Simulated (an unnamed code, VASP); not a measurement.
# H8C2BrN (ionic liquid ethylammonium Br- at 410 K): VASP beside the unnamed code, part 2 of 2

Wanted: the spread between two codes on one cell, functional and k mesh. The cell is taken from a series of runs on this material, whose earlier steps may have relaxed, scaled, displaced or heated it; both programs get it as it stands.

VASP 6.6.1 and the unnamed code.

So far. Step 2 (VASP: single point, PBE with D3(BJ)): The run ends at a pressure of 2.02 GPa, with forces up to 5.7 eV/Å.

### 3. The unnamed code: single point, PBE with D3(BJ)

Level of this step: the unnamed code beside VASP: Kohn-Sham DFT, plane waves, PBE with D3(BJ) (unnamed code).

The unnamed code runs on its default PAW (the set named soft_2) files.

The same cell, functional and mesh now go to the unnamed code, which takes its cutoff from its data sets.

Contents of input.yaml:

```yaml
crystal:
  lattice:
    - [11.65456, 0.0, 0.0]
    - [0.0, 11.65456, 0.0]
    - [0.0, 0.0, 11.65456]
  atoms:
    - { symbol: C, position: [0.08929, 0.00548, 0.25596] }
    - { symbol: C, position: [0.00997, 0.10311, 0.28554] }
    - { symbol: "N", position: [0.07979, 0.21281, 0.27252] }
    - { symbol: H, position: [0.04193, 0.92887, 0.22928] }
    - { symbol: H, position: [0.13962, 0.99151, 0.33231] }
    - { symbol: H, position: [0.14317, 0.02831, 0.18357] }
    - { symbol: H, position: [0.98014, 0.09788, 0.37674] }
    - { symbol: H, position: [0.93542, 0.11047, 0.22543] }
    - { symbol: H, position: [0.02481, 0.27914, 0.30112] }
    - { symbol: H, position: [0.16296, 0.20668, 0.30409] }
    - { symbol: H, position: [0.10364, 0.22218, 0.18606] }
    - { symbol: C, position: [0.61305, 0.44625, 0.79726] }
    - { symbol: C, position: [0.58657, 0.57174, 0.80731] }
    - { symbol: "N", position: [0.46159, 0.58328, 0.82985] }
    - { symbol: H, position: [0.63057, 0.41368, 0.87953] }
    - { symbol: H, position: [0.68487, 0.44709, 0.72908] }
    - { symbol: H, position: [0.54399, 0.40086, 0.75725] }
    - { symbol: H, position: [0.60599, 0.61598, 0.73095] }
    - { symbol: H, position: [0.62655, 0.60842, 0.8841] }
    - { symbol: H, position: [0.44618, 0.66544, 0.84155] }
    - { symbol: H, position: [0.40779, 0.54774, 0.77199] }
    - { symbol: H, position: [0.45223, 0.54589, 0.9065] }
    - { symbol: C, position: [0.84668, 0.35697, 0.15932] }
    - { symbol: C, position: [0.84728, 0.43042, 0.05843] }
    - { symbol: "N", position: [0.95434, 0.4332, 0.00113] }
    - { symbol: H, position: [0.77307, 0.37881, 0.21633] }
    - { symbol: H, position: [0.93336, 0.35709, 0.20435] }
    - { symbol: H, position: [0.8301, 0.26116, 0.14362] }
    - { symbol: H, position: [0.83628, 0.51544, 0.08911] }
    - { symbol: H, position: [0.78166, 0.41331, 0.00059] }
    - { symbol: H, position: [0.97275, 0.35787, 0.95979] }
    - { symbol: H, position: [0.95984, 0.49804, 0.93764] }
    - { symbol: H, position: [0.02339, 0.44588, 0.04758] }
    - { symbol: C, position: [0.1585, 0.39594, 0.57782] }
    - { symbol: C, position: [0.15853, 0.27703, 0.62078] }
    - { symbol: "N", position: [0.05853, 0.25567, 0.69867] }
    - { symbol: H, position: [0.23791, 0.43325, 0.56215] }
    - { symbol: H, position: [0.11301, 0.46068, 0.63154] }
    - { symbol: H, position: [0.1118, 0.3978, 0.49052] }
    - { symbol: H, position: [0.23717, 0.26282, 0.67322] }
    - { symbol: H, position: [0.15793, 0.20446, 0.54932] }
    - { symbol: H, position: [0.03677, 0.17011, 0.70485] }
    - { symbol: H, position: [0.0765, 0.29518, 0.7742] }
    - { symbol: H, position: [0.98445, 0.29098, 0.66148] }
    - { symbol: C, position: [0.30924, 0.86568, 0.28054] }
    - { symbol: C, position: [0.37569, 0.76406, 0.25659] }
    - { symbol: "N", position: [0.49287, 0.79995, 0.24865] }
    - { symbol: H, position: [0.2166, 0.83004, 0.28739] }
    - { symbol: H, position: [0.32046, 0.92854, 0.21365] }
    - { symbol: H, position: [0.31594, 0.91174, 0.36785] }
    - { symbol: H, position: [0.34054, 0.7278, 0.17383] }
    - { symbol: H, position: [0.37283, 0.70044, 0.3173] }
    - { symbol: H, position: [0.53858, 0.7202, 0.25913] }
    - { symbol: H, position: [0.51579, 0.82184, 0.16929] }
    - { symbol: H, position: [0.51853, 0.8668, 0.30145] }
    - { symbol: C, position: [0.67808, 0.57203, 0.45396] }
    - { symbol: C, position: [0.58227, 0.48774, 0.46936] }
    - { symbol: "N", position: [0.60192, 0.39431, 0.3887] }
    - { symbol: H, position: [0.66329, 0.63136, 0.38828] }
    - { symbol: H, position: [0.7568, 0.52263, 0.43286] }
    - { symbol: H, position: [0.6839, 0.62207, 0.53504] }
    - { symbol: H, position: [0.49917, 0.51664, 0.44437] }
    - { symbol: H, position: [0.58768, 0.45049, 0.56199] }
    - { symbol: H, position: [0.60572, 0.42777, 0.30816] }
    - { symbol: H, position: [0.67756, 0.36541, 0.40676] }
    - { symbol: H, position: [0.54808, 0.3283, 0.38613] }
    - { symbol: C, position: [0.44714, 0.16334, 0.76402] }
    - { symbol: C, position: [0.35713, 0.06977, 0.76651] }
    - { symbol: "N", position: [0.37332, 0.99471, 0.66457] }
    - { symbol: H, position: [0.42124, 0.22633, 0.8319] }
    - { symbol: H, position: [0.43937, 0.21114, 0.68177] }
    - { symbol: H, position: [0.54457, 0.14271, 0.7663] }
    - { symbol: H, position: [0.26291, 0.08359, 0.76554] }
    - { symbol: H, position: [0.36807, 0.01828, 0.83847] }
    - { symbol: H, position: [0.45306, 0.95014, 0.66739] }
    - { symbol: H, position: [0.30986, 0.93334, 0.66305] }
    - { symbol: H, position: [0.35958, 0.01368, 0.58144] }
    - { symbol: C, position: [0.50308, 0.18454, 0.08172] }
    - { symbol: C, position: [0.37846, 0.21773, 0.06994] }
    - { symbol: "N", position: [0.35856, 0.33545, 0.10382] }
    - { symbol: H, position: [0.55745, 0.24805, 0.03681] }
    - { symbol: H, position: [0.51858, 0.10385, 0.04852] }
    - { symbol: H, position: [0.52354, 0.1726, 0.16896] }
    - { symbol: H, position: [0.31963, 0.1647, 0.12252] }
    - { symbol: H, position: [0.33958, 0.21132, 0.98262] }
    - { symbol: H, position: [0.29963, 0.3658, 0.05166] }
    - { symbol: H, position: [0.32201, 0.33622, 0.17952] }
    - { symbol: H, position: [0.42143, 0.3964, 0.09448] }
    - { symbol: C, position: [0.92356, 0.73448, 0.3346] }
    - { symbol: C, position: [0.98043, 0.68156, 0.43465] }
    - { symbol: "N", position: [0.09518, 0.71644, 0.44514] }
    - { symbol: H, position: [0.93226, 0.82326, 0.34197] }
    - { symbol: H, position: [0.83333, 0.70669, 0.3418] }
    - { symbol: H, position: [0.96389, 0.70197, 0.25762] }
    - { symbol: H, position: [0.9758, 0.58417, 0.43537] }
    - { symbol: H, position: [0.93745, 0.70096, 0.51333] }
    - { symbol: H, position: [0.15675, 0.68684, 0.50279] }
    - { symbol: H, position: [0.1319, 0.6894, 0.3687] }
    - { symbol: H, position: [0.09617, 0.80621, 0.44679] }
    - { symbol: C, position: [0.18583, 0.81823, 0.00675] }
    - { symbol: C, position: [0.22877, 0.78086, 0.88825] }
    - { symbol: "N", position: [0.1488, 0.7234, 0.81732] }
    - { symbol: H, position: [0.14658, 0.7526, 0.06423] }
    - { symbol: H, position: [0.1294, 0.88513, 0.99634] }
    - { symbol: H, position: [0.25478, 0.8623, 0.04615] }
    - { symbol: H, position: [0.30724, 0.72425, 0.88701] }
    - { symbol: H, position: [0.24616, 0.86595, 0.83955] }
    - { symbol: H, position: [0.08418, 0.68275, 0.86377] }
    - { symbol: H, position: [0.11223, 0.7748, 0.75666] }
    - { symbol: H, position: [0.18704, 0.6596, 0.76629] }
    - { symbol: C, position: [0.68999, 0.84504, 0.5853] }
    - { symbol: C, position: [0.7159, 0.95228, 0.65138] }
    - { symbol: "N", position: [0.78489, 0.01878, 0.57819] }
    - { symbol: H, position: [0.63994, 0.7895, 0.63383] }
    - { symbol: H, position: [0.76251, 0.78967, 0.57046] }
    - { symbol: H, position: [0.6398, 0.86024, 0.50505] }
    - { symbol: H, position: [0.76176, 0.91185, 0.72265] }
    - { symbol: H, position: [0.6464, 0.00291, 0.66461] }
    - { symbol: H, position: [0.87619, 0.00264, 0.59143] }
    - { symbol: H, position: [0.76442, 0.02077, 0.49554] }
    - { symbol: H, position: [0.78505, 0.09897, 0.6151] }
    - { symbol: C, position: [0.83849, 0.79653, 0.06374] }
    - { symbol: C, position: [0.87411, 0.90481, 0.99766] }
    - { symbol: "N", position: [0.77999, 0.98597, 0.00695] }
    - { symbol: H, position: [0.85689, 0.81493, 0.15374] }
    - { symbol: H, position: [0.90688, 0.73473, 0.05604] }
    - { symbol: H, position: [0.75723, 0.75471, 0.04452] }
    - { symbol: H, position: [0.88762, 0.88239, 0.90708] }
    - { symbol: H, position: [0.95496, 0.94565, 0.03254] }
    - { symbol: H, position: [0.791, 0.05757, 0.95525] }
    - { symbol: H, position: [0.70546, 0.94772, 0.98452] }
    - { symbol: H, position: [0.78003, 0.01746, 0.09149] }
    - { symbol: Br, position: [0.89005, 0.62997, 0.77974] }
    - { symbol: Br, position: [0.08605, 0.16482, 0.98717] }
    - { symbol: Br, position: [0.57304, 0.53382, 0.12974] }
    - { symbol: Br, position: [0.361, 0.19179, 0.38039] }
    - { symbol: Br, position: [0.14599, 0.50828, 0.21079] }
    - { symbol: Br, position: [0.08655, 0.9497, 0.61967] }
    - { symbol: Br, position: [0.703, 0.98241, 0.29727] }
    - { symbol: Br, position: [0.35608, 0.72073, 0.61054] }
    - { symbol: Br, position: [0.86629, 0.29376, 0.47543] }
    - { symbol: Br, position: [0.51578, 0.84883, 0.95806] }
    - { symbol: Br, position: [0.23224, 0.44636, 0.8636] }
    - { symbol: Br, position: [0.79978, 0.18483, 0.80656] }
kpoints:
  mp_grid: { grid: [1, 1, 1] }
hamiltonian:
  xc: pbe
  dispersion: d3bj
scf:
  occupations: { method: fixed }
output:
  forces: true
  stress: true
  populations: intrinsic
  dos:
    method: { smearing: { sigma: 0.1 } }
    de: 0.1
    projected: { site_lists: { Br: [Br], C: [C], H: [H], "N": ["N"] } }
  eigenvalues: true
```

Run with:

```
$ dft run input.yaml --threads 4 --pin off --max-ram 8192MiB --backend cpu --events-out ev --progress --plain --runs-dir out
```

Numbers of over 12 decimals in the logs are rounded to 6 here.

What it wrote:

```text
Engine: dft, aarch64-unknown-linux-gnu
Pseudopotentials: kind: paw
Pseudopotential: C, paw, valence charge 4, recommended cutoff 420 eV (normal), C.paw
Pseudopotential: N, paw, valence charge 5, recommended cutoff 420 eV (normal), N.paw
Pseudopotential: H, paw, valence charge 1, recommended cutoff 420 eV (normal), H.paw
Pseudopotential: Br, paw, valence charge 7, recommended cutoff 420 eV (normal), Br.paw
Functional definition: PBE
  parameter kappa = 0.804
  parameter beta = 0.066725
  exchange = pbe_x(kappa = kappa, mu = beta*pi^2/3)
  correlation = pbe_c(beta = beta)
Crystal: 144 atoms, lattice volume = 1583.025 Å³
Basis set: ecut = 420 eV, 31103 PW (Γ), exchange–correlation on 160×160×160 points (8 copies of the dense FFT grid, shifted against one another)
Bands: 312, of which v1, the nominal top of the filled ones, is band 168 counted from 1 (167 counted from 0)
Symmetry: 1 space group operations
Space group: P1 (ITA 1), of the structure as read, at distance tolerance 1.2e-4 Å
k-points: 1
Non-local potential: C, projectors of the file, l = 0: 2, l = 1: 2, l = 2: 1
Non-local potential: N, projectors of the file, l = 0: 2, l = 1: 2, l = 2: 1
Non-local potential: H, projectors of the file, l = 0: 2, l = 1: 1
Non-local potential: Br, projectors of the file, l = 0: 2, l = 1: 2, l = 2: 2
PAW form: soft (Blöchl's): semilocal exchange-correlation on the pseudo side does not see the compensation charge
PAW one-centre angular grid: C, 110 points (default); XC on 64 Gauss nodes
PAW one-centre angular grid: N, 110 points (default); XC on 64 Gauss nodes
PAW one-centre angular grid: H, 110 points (default); XC on 64 Gauss nodes
PAW one-centre angular grid: Br, 110 points (default); XC on 64 Gauss nodes
Initial density: superposition of atomic densities (neutral atoms: chi_scale 0, normalization atom), corrected by the library's trained network
Initial wavefunctions: pseudopotential atomic-orbital guess
Functional: x = pbe(κ = 0.804, μ = 0.219515), c = pbe(β = 0.066725)
SCF iter   1: F=—  HF=-45597.067308 eV  |F-HF|=—  |Δ(HF+E_count)|=         —  Δρ=3.52e-3  dr2=4.12e-1  ethr=1.77e-3  ⟨swp⟩=5.0  Hψ=1141  notcnv=0  defer=140
preconditioner: auto → Resta (q_TF=auto, 2.107 Å⁻¹)  ε∞=2.3  [insulator: Δε(μ)=3.829 eV  Ē_g=14.552 eV  n_scr=250 (ndim 8)  ℏωp=16.5 eV  f_vac=0.118  ε∞_Penn≈2.3]
SCF iter   2: F=—  HF=-45596.950819 eV  |F-HF|=—  |Δ(HF+E_count)|=   1.16e-1  Δρ=1.70e-3  dr2=7.17e-2  ethr=1.23e-4  ⟨swp⟩=2.0  Hψ=469  notcnv=0  defer=142
SCF iter   3: F=—  HF=-45596.933196 eV  |F-HF|=—  |Δ(HF+E_count)|=   1.76e-2  Δρ=5.97e-4  dr2=1.02e-2  ethr=2.13e-5  ⟨swp⟩=3.0  Hψ=302  notcnv=0  defer=142
SCF iter   4: F=—  HF=-45596.932263 eV  |F-HF|=—  |Δ(HF+E_count)|=   9.33e-4  Δρ=2.32e-4  dr2=1.03e-3  ethr=3.04e-6  ⟨swp⟩=2.0  Hψ=345  notcnv=0  defer=142
SCF iter   5: F=—  HF=-45596.932388 eV  |F-HF|=—  |Δ(HF+E_count)|=   1.25e-4  Δρ=7.05e-5  dr2=8.82e-5  ethr=3.08e-7  ⟨swp⟩=2.0  Hψ=345  notcnv=0  defer=142
SCF iter   6: F=—  HF=-45596.932547 eV  |F-HF|=—  |Δ(HF+E_count)|=   1.59e-4  Δρ=2.29e-5  dr2=7.76e-6  ethr=2.62e-8  ⟨swp⟩=2.0  Hψ=470  notcnv=0  defer=141
SCF iter   7: F=—  HF=-45596.932552 eV  |F-HF|=—  |Δ(HF+E_count)|=   4.60e-6  Δρ=8.34e-6  dr2=1.02e-6  ethr=2.31e-9  ⟨swp⟩=3.0  Hψ=340  notcnv=0  defer=141
SCF iter   8: F=—  HF=-45596.932552 eV  |F-HF|=—  |Δ(HF+E_count)|=   6.01e-7  Δρ=2.65e-6  dr2=1.13e-7  ethr=3.03e-10  ⟨swp⟩=3.0  Hψ=340  notcnv=0  defer=141
SCF iter   9: F=-45596.932552 eV  HF=-45596.932552 eV  |F-HF|=9.90e-9  |Δ(HF+E_count)|=   6.39e-8  Δρ=7.28e-7  dr2=8.76e-9  ethr=2.98e-11  ⟨swp⟩=19.0  Hψ=2546  notcnv=0
SCF 1 converged in 9 iterations: F = -45596.932552 eV  dr2 = 8.76e-9
  greatest PAW one-centre occupation: 0.914 electrons in one spin orbital (limit 2), on the Br atom at site 133 (counted from 0), in its partial waves of l = 0
SCF converged after 9 iterations
Free energy (F): -45596.932552 eV
Harris-Foulkes:  -45596.932552 eV  (|F-HF|=9.90e-9)
Internal energy: -45596.932552 eV  (E = F + TS)
E sigma→0 (E₀):  -45596.932552 eV
Fermi energy:    0.119035 eV
--- Per-component energies (eV) ---
  E_band       = -2446.566853
  E_kinetic    = 6747.122097
  E_local      = -17674.923469  (includes V_loc(G=0)·N_el)
  E_nonlocal   = 2212.025057
  E_hartree    = 5793.672591
  E_xc         = -5913.650171
  E_vxc        = -4701.416785  (∫ρ·V_xc dr)
  E_paw        = -30940.281653  (= ΣΔE_a)
  E_vpaw       = -616.593431  (= ΣTr[D̂ρ^β])
  E_aug_tail   = -0.126917  (compensation charges beyond the density's cutoff)
  E_ewald      = -5812.491941
  E_disp       = -8.278148  (pairwise vdW)
  E_smearing   = -0.000000  (= −TS)
  E_closure    = 0.000000  (closes the sum)
  Σ components = -45596.932552   (vs F -45596.932552, Δ=0.00e0)
--- Forces (eV/Å), atoms counted from 1 ---
  atom   1  C     -0.66972953     0.07206049    -0.02743058
[...]
atom 104  H     -2.17347925     1.86359878    -0.47405064
  atom 105  H      1.26170598     0.13252802     0.79968819
  atom 106  H     -0.76217183     1.09443854     0.54734980
  atom 107  H      0.31765097    -1.51861030     0.91428810
  atom 108  H     -0.20454529     0.00333244    -0.58608241
  atom 109  H     -0.70055644     0.68491815    -0.18006774
  atom 110  H     -0.05509234     0.18460895     0.61328422
  atom 111  C     -1.24705188     0.03212674    -1.59622538
  atom 112  C      1.37846437    -4.49123031    -0.86665405
  atom 113  N      4.84051050     1.99811993     2.19596352
  atom 114  H     -1.60234309    -1.14417502     1.43634588
  atom 115  H      0.94711183     0.21516928    -0.41396085
  atom 116  H      0.62025992    -0.04192812     0.29051229
  atom 117  H      0.03062385     1.29946579     0.68983935
  atom 118  H     -2.77369169     1.35660862     1.46879143
  atom 119  H     -1.26539942    -0.31056312    -0.74958548
  atom 120  H     -0.57022508    -0.04895793    -2.10338637
  atom 121  H     -0.06530710     1.10264879    -0.23629476
  atom 122  C      1.95072899     0.48233087     0.73741810
  atom 123  C      0.69795930    -1.33504648    -0.10648311
  atom 124  N      0.95176750     1.65516937     0.98413340
  atom 125  H     -1.24797547     0.23407306     0.38569834
  atom 126  H      0.39695147    -0.77890158    -0.88020068
[...]
atom 137  Br    -0.04343821     0.24574194     0.18461988
  atom 138  Br    -0.16942560     0.01672091    -0.05357173
  atom 139  Br     0.00828970     0.14281173     0.02518562
  atom 140  Br    -0.22307451    -0.18360966    -0.35184383
  atom 141  Br    -0.05720744     0.11458996    -0.03143538
  atom 142  Br     0.11554364     0.13327028     0.00409481
  atom 143  Br    -0.08501231    -0.05767055     0.08861771
  atom 144  Br    -0.13603051     0.00366623     0.03943456
  max |Σ_I F_I| component: 2.31e-5 eV/Å
--- Stress (GPa, compression-positive) ---
        2.318978      -0.632171      -0.182919
       -0.632170       2.449326      -0.592953
       -0.182918      -0.592953       1.507418
  P = ⅓ Tr σ = 2.0919 GPa (20.919 kbar)
--- Band table (eV) ---
  k-point 0: bands = [... 164 lower, -0.1376, -0.1058, -0.0499, 0.1190, 3.7332, 4.5195, 4.6307, 4.6874, ... 140 higher]
--- intrinsic populations: 144 sites ---
  site symbol       q [e]
     0      C      4.5211
     1      C      4.1890
     2      N      5.4120
     3      H      0.8308
     4      H      0.8244
     5      H      0.8204
     6      H      0.8109
     7      H      0.8227
     8      H      0.6767
     9      H      0.6922
    10      H      0.6998
    11      C      4.5255
    12      C      4.2151
    13      N      5.4216
    14      H      0.8087
    15      H      0.8080
    16      H      0.8292
    17      H      0.8107
    18      H      0.7917
    19      H      0.6701
    20      H      0.6665
    21      H      0.6605
    22      C      4.4662
    23      C      4.2451
[...]
136     Br      7.7859
   137     Br      7.7023
   138     Br      7.7462
   139     Br      7.7826
   140     Br      7.7478
   141     Br      7.7394
   142     Br      7.7557
   143     Br      7.7311
  spilling = 0.000000 (of n_electrons = 336.000000)
```

Run time: 16 s. Hardware: 4 threads of Arm Neoverse V2, shared host; peak memory 1.7 GiB.

### 4. Comparison

Known differences besides the potentials themselves: fixed occupations in the unnamed code, narrow Gaussian smearing in VASP; the cutoff is 420 eV in the unnamed code and 600 eV in VASP (PREC = Accurate, projectors in real space). Total energies have different zeros and are not compared.

Compared:

```
              quantity  unnamed  VASP  difference
        pressure (GPa)    2.09   2.02       +0.07
gap on the k mesh (eV)   3.614  3.619      -0.005
```

Forces on 9 of the 144 atoms, those with the largest forces and the largest differences (eV/Å; atoms numbered as in POSCAR):

```
atom        unnamed x, y, z           VASP x, y, z
  C5   0.087, -3.232, 1.974   0.086, -3.241, 1.990
  C7  -3.163, 1.052, -2.162  -3.151, 1.066, -2.166
  C9   -3.722, 0.597, 2.610   -3.736, 0.621, 2.613
 C18  -2.068, -3.400, 1.677  -2.092, -3.416, 1.693
 C22  1.378, -4.491, -0.867  1.346, -4.491, -0.823
 N29   2.292, -2.758, 0.639   2.346, -2.722, 0.622
 N32   0.478, 0.133, -0.535   0.457, 0.193, -0.513
 N35    4.841, 1.998, 2.196    4.855, 2.041, 2.137
 H83   3.342, -1.735, 0.573   3.340, -1.733, 0.575
```

The forces differ by 14 meV/Å r.m.s., which is 1.3 % of the r.m.s. force of 1.085 eV/Å (both taken over all components). A gap on the mesh is an upper bound, since the band edges may lie between its points.

### 5. Outcome

| Item | Value |
| --- | --- |
| r.m.s. force difference (single point, PBE with D3(BJ)) | 1.3 % of the r.m.s. force |

The r.m.s. force difference is 1.3 % of the r.m.s. force (single point, PBE with D3(BJ)), within the 3 % picked in this series as the mark of a large difference. Such differences can come from data sets, numerical settings and the points named under the comparisons, not from the functional's error against experiment.

[Lines on the potential files, build, host, timing and source positions are cut from VASP's logs without a mark.]

[Logs are printed without paths, hosts, clocks, repeated set-up lines and the standing remarks that a program may print on its own settings, such as how far it seeks lower states.]

[Hosts, paths, dates, database ids (printed as entryN), source tags and the programs' standing remarks are cut or masked in the printed files.]

[VASP runs that did not converge can be left out without a line of their own.]
